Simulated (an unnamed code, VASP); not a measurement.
**VCo35 in two plane-wave programs**

Aim: how closely do two programs agree when they are given the same cell, functional and k mesh? The structure shown is the end of the VASP relaxation below.

Program: the unnamed code. Level of theory: plane waves, with VASP 6.6.1 beside it; single point at PBEsol. Results are calculated unless marked as measured.

### Step 1. The starting structure

The cell holds 36 atoms: 1 V and 35 Co. Its edges and angles: a = 7.359 Å, b = 7.359 Å, c = 7.912 Å, α = 90.0°, β = 90.0°, γ = 120.0°. It derives from Co. Nearest the centre at fractional (0.000, 0.000, 0.000): V1 at 0.00 Å, Co36 at 2.45 Å, Co35 at 2.45 Å, Co20 at 2.45 Å, Co19 at 2.45 Å, Co24 at 2.45 Å, Co23 at 2.45 Å, Co7 at 2.47 Å.

### Step 2. VASP: relaxation, PBEsol

This run makes the geometry at which the two programs are then compared.

Lines of VASP's logs that name or quote its potential files are left out.

The input, INCAR:

```
SYSTEM = VCo35
PREC = Normal
ENCUT = 300
EDIFF = 1E-05
NELM = 120
ISMEAR = 1
SIGMA = 0.2
LREAL = Auto
ALGO = Fast
GGA = PS
NBANDS = 234
ISPIN = 2
MAGMOM = 2 2 2 2 2 2 2 2 2 2 2 2 2 2 2 2 2 2 2 2 2 2 2 2 2 2 2 2 2 2 2 2 2 2 2 2
LASPH = .TRUE.
LMAXMIX = 4
LORBIT = 11
LWAVE = .FALSE.
LCHARG = .TRUE.
KPAR = 4
NCORE = 2
IBRION = 2
NSW = 50
ISIF = 2
EDIFFG = -0.03
POTIM = 0.4
MAXMIX = 40
ISYM = 2
```

The input, POSCAR:

```
VCo35
1.0
    7.3594550337      0.0000000000      0.0000000000
   -3.6797275170      6.3734750172      0.0000000000
    0.0000000000      0.0000000000      7.9121717524
V Co
1 35
Direct
    0.0000000000      0.0000000000      0.0000000000
    0.0000000000      0.0000000000      0.5000000000
    0.0000000000      0.3333333300      0.0000000000
    0.0000000000      0.3333333300      0.5000000000
    0.0000000000      0.6666666700      0.0000000000
    0.0000000000      0.6666666700      0.5000000000
    0.3333333300      0.0000000000      0.0000000000
    0.3333333300      0.0000000000      0.5000000000
    0.3333333300      0.3333333300      0.0000000000
    0.3333333300      0.3333333300      0.5000000000
    0.3333333300      0.6666666700      0.0000000000
    0.3333333300      0.6666666700      0.5000000000
    0.6666666700      0.0000000000      0.0000000000
    0.6666666700      0.0000000000      0.5000000000
    0.6666666700      0.3333333300      0.0000000000
    0.6666666700      0.3333333300      0.5000000000
    0.6666666700      0.6666666700      0.0000000000
    0.6666666700      0.6666666700      0.5000000000
    0.1111111100      0.2222222200      0.2500000000
    0.1111111100      0.2222222200      0.7500000000
    0.1111111100      0.5555555600      0.2500000000
    0.1111111100      0.5555555600      0.7500000000
    0.1111111100      0.8888888900      0.2500000000
    0.1111111100      0.8888888900      0.7500000000
    0.4444444400      0.2222222200      0.2500000000
    0.4444444400      0.2222222200      0.7500000000
    0.4444444400      0.5555555600      0.2500000000
    0.4444444400      0.5555555600      0.7500000000
    0.4444444400      0.8888888900      0.2500000000
    0.4444444400      0.8888888900      0.7500000000
    0.7777777800      0.2222222200      0.2500000000
    0.7777777800      0.2222222200      0.7500000000
    0.7777777800      0.5555555600      0.2500000000
    0.7777777800      0.5555555600      0.7500000000
    0.7777777800      0.8888888900      0.2500000000
    0.7777777800      0.8888888900      0.7500000000
```

The input, KPOINTS:

```
Automatic mesh
0
Gamma
5 5 4
0 0 0
```

The projector-augmented-wave data sets are V and Co (PBE family, release 64).

On the command line:

```bash
$ mpirun -np 8 vasp_std
```

Numbers of over 12 decimals in the logs are rounded to 6 here.

Output:

```text
[banner, memory and clock lines left out]
running    8 mpi-ranks, on    1 nodes
[...]
|                                                                             |
|               ----> ADVICE to this user running VASP <----                  |
|                                                                             |
|     You enforced a specific xc type in the INCAR file but a different       |
|     [... a line on the potential file left out ...]
|     I HOPE YOU KNOW WHAT YOU ARE DOING!                                     |
|                                                                             |

 LDA part: xc-table for (Slater+PW92), standard interpolation
 POSCAR, INCAR and KPOINTS ok, starting setup
[...]
entering main loop
       N       E                     dE             d eps       ncg     rms          rms(c)
DAV:   1     0.210628961302E+04    0.21063E+04   -0.86574E+04 14264   0.123E+03
DAV:   2    -0.702308008304E+02   -0.21765E+04   -0.20097E+04 14040   0.312E+02
DAV:   3    -0.314720386559E+03   -0.24449E+03   -0.19590E+03 14042   0.132E+02
DAV:   4    -0.324517986073E+03   -0.97976E+01   -0.96372E+01 14986   0.326E+01
[...]
RMM:  25    -0.281221750920E+03   -0.91279E-04   -0.21718E-04 14729   0.426E-02    0.172E-01
RMM:  26    -0.281221695457E+03    0.55464E-04   -0.14636E-04 14020   0.383E-02    0.702E-02
RMM:  27    -0.281221692073E+03    0.33832E-05   -0.62421E-05 12717   0.189E-02
   1 F= -.28122169E+03 E0= -.28123413E+03  d E =-.281222E+03  mag=    51.6328
[... from here on, the cycles between the ionic steps are left out ...]
   2 F= -.28124079E+03 E0= -.28125308E+03  d E =-.190972E-01  mag=    51.6195
   3 F= -.28124359E+03 E0= -.28125578E+03  d E =-.218942E-01  mag=    51.6219
   4 F= -.28124434E+03 E0= -.28125657E+03  d E =-.753671E-03  mag=    51.6230
 trial-energy change:   -0.000754  1 .order   -0.000701   -0.001016   -0.000386
 step:   1.5084(harm=  1.7848)  dis= 0.00227  next Energy=  -281.244413 (dE=-0.827E-03)
 reached required accuracy - stopping structural energy minimisation
```

Parts of OUTCAR (step 2):

```text
  Total        2.0650603      2.0650603      1.1702487     -0.0000000      0.0000000      0.0000000
  in kB        8.9150887      8.9150887      5.0520903     -0.0000000      0.0000000      0.0000000
  external PRESSURE =       7.6274226 kB  Pullay stress =       0.0000000 kB

 POSITION                                       TOTAL-FORCE (eV/Angst)
 -----------------------------------------------------------------------------------
     -0.00000      0.00000      7.91217         0.000000     -0.000000     -0.000000
     -0.00000      0.00000      3.95609         0.000000     -0.000000     -0.000000
      6.12595      2.13528      7.91217         0.012073      0.000388     -0.000000
      6.12962      2.12595      3.95609        -0.014721      0.002836     -0.000000
      4.91218      4.23759      7.91217         0.006372      0.010262     -0.000000
      4.90594      4.24543      3.95609        -0.004905     -0.014167     -0.000000
      2.46596      0.00061      7.91217        -0.005701     -0.010649     -0.000000
      2.45605      0.00209      3.95609         0.009816      0.011331     -0.000000
      1.23351      2.13528      7.91217        -0.012073      0.000388     -0.000000
      1.22984      2.12595      3.95609         0.014721      0.002836     -0.000000
     -0.00000      4.24898      7.91217         0.000000     -0.000000     -0.000000
     -0.00000      4.24898      3.95609         0.000000     -0.000000     -0.000000
      4.89350      0.00061      7.91217         0.005701     -0.010649     -0.000000
      4.90341      0.00209      3.95609        -0.009816      0.011331     -0.000000
[...]
-----------------------------------------------------------------------------------
    total drift:                               -0.000060      0.000035      0.000000

  FREE ENERGIE OF THE ION-ELECTRON SYSTEM (eV)
  ---------------------------------------------------
  free  energy   TOTEN  =      -281.2443399819 eV

  energy  without entropy=     -281.2810342979  energy(sigma->0) =     -281.25657142

 reached required accuracy - stopping structural energy minimisation

 magnetization (x)
# of ion       s       p       d       tot
------------------------------------------
    1       -0.040  -0.093  -1.088  -1.221
    2       -0.014  -0.048   1.632   1.570
    3       -0.012  -0.050   1.492   1.430
    4       -0.015  -0.050   1.640   1.575
    5       -0.012  -0.050   1.492   1.430
    6       -0.015  -0.050   1.640   1.575
    7       -0.012  -0.050   1.492   1.430
    8       -0.015  -0.050   1.640   1.575
    9       -0.012  -0.050   1.492   1.430
   10       -0.015  -0.050   1.640   1.575
   11       -0.014  -0.048   1.605   1.543
   12       -0.012  -0.050   1.672   1.610
   13       -0.012  -0.050   1.492   1.430
[...]
--------------------------------------------------
tot         -0.502  -1.812  54.101  51.787

[... 1 further part left out ...]
```

The magnetic state follows from one typed start and may not be the lowest. The PAW data sets were made with PBE, which is usual practice but a small mismatch for other functionals. The data set V keeps the semicore shell frozen, which is cheaper and a little less accurate. The run keeps the 12 symmetry operations of its start, so it cannot find a distortion of lower symmetry.

[end of part 1 of 2]

[Lines on the potential files, build, host, timing and source positions are cut from VASP's logs without a mark.]

[Logs are printed without paths, hosts, clocks, repeated set-up lines and the standing remarks that a program may print on its own settings, such as how far it seeks lower states.]

[Hosts, paths, dates, database ids (printed as entryN), source tags and the programs' standing remarks are cut or masked in the printed files.]
